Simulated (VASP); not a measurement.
Computed with PW91 GGA, VASP's PBE PAW potentials (set 64) (plane waves; VASP).

Input for VASP

**POSCAR**
```
Be atom
1
   12.0000000000     0.0000000000     0.0000000000
    0.0000000000    12.5000000000     0.0000000000
    0.0000000000     0.0000000000    13.0000000000
Be
1
Direct
  0.0000000000   0.0000000000   0.0000000000
```

### KPOINTS
```
Automatic mesh
0
Gamma
1 1 1
0 0 0
```

INCAR:
```
ENCUT = 520
ALGO = All   # all-band CG
MAGMOM = 0
SIGMA = 0.01   # width (eV)
NUPDOWN = 0
PREC = Normal
NELM = 200
GGA = 91
LWAVE = F
SYSTEM = Be atom
ISYM = 0
LCHARG = F
ISMEAR = 0   # Gaussian
ISPIN = 2
LORBIT = 10
EDIFF = 1E-6   # SCF stop (eV)
LREAL = F
LASPH = T   # aspherical one-centre terms
```

POTCAR, in this order: Be (PBE.64 set). Program: vasp_gam. Read from the step before: WAVECAR.

What VASP printed:

OSZICAR:
```
       N       E                     dE             d eps       ncg     rms           ort
SDA:   1    -0.283617293699E-01   -0.28362E-01    0.00000E+00     5   0.172E-02   0.000E+00
CGA:   2    -0.288802490044E-01   -0.51852E-03   -0.52001E-03     5   0.613E-04  -0.142E-04
CGA:   3    -0.289028311627E-01   -0.22582E-04   -0.22471E-04     5   0.790E-05   0.743E-06
CGA:   4    -0.289059528501E-01   -0.31217E-05   -0.30580E-05     5   0.100E-05   0.410E-06
CGA:   5    -0.289065479141E-01   -0.59506E-06   -0.62533E-06     5   0.258E-06  -0.841E-07
   1 F= -.28906548E-01 E0= -.28906548E-01  d E =-.987636E-13  mag=    -0.0000
```

OUTCAR:
```
------------------------ aborting loop because EDIFF is reached ----------------------------------------
  FORCE on cell =-STRESS in cart. coord.  units (eV):
  Direction    XX          YY          ZZ          XY          YZ          ZX
  --------------------------------------------------------------------------------------
  Total       -0.0008050     -0.0004194     -0.0002656      0.0000000     -0.0000000     -0.0000000
  in kB       -0.0006614     -0.0003446     -0.0002182      0.0000000     -0.0000000     -0.0000000
  external PRESSURE =      -0.0004081 kB  Pullay stress =       0.0000000 kB
  volume of cell :     1950.00
      direct lattice vectors                 reciprocal lattice vectors
    12.000000000  0.000000000  0.000000000     0.083333333  0.000000000  0.000000000
     0.000000000 12.500000000  0.000000000     0.000000000  0.080000000  0.000000000
     0.000000000  0.000000000 13.000000000     0.000000000  0.000000000  0.076923077
 POSITION                                       TOTAL-FORCE (eV/Angst)
 -----------------------------------------------------------------------------------
      0.00000      0.00000      0.00000        -0.000000      0.000000     -0.000000
 -----------------------------------------------------------------------------------
    total drift:                               -0.000000      0.000000     -0.000000
  FREE ENERGIE OF THE ION-ELECTRON SYSTEM (eV)
  ---------------------------------------------------
  free  energy   TOTEN  =        -0.0289065479 eV

  energy  without entropy=       -0.0289065479  energy(sigma->0) =       -0.02890655

 total charge

# of ion       s       p       d       tot
------------------------------------------
    1        0.672   0.000   0.000   0.672

 magnetization (x)

# of ion       s       p       d       tot
------------------------------------------
    1        0.000  -0.000   0.000   0.000
```
(Selected blocks of OUTCAR.)

The atom is in its closed-shell 2s² ground state, with no moment.

The cell is a free atom in a box.
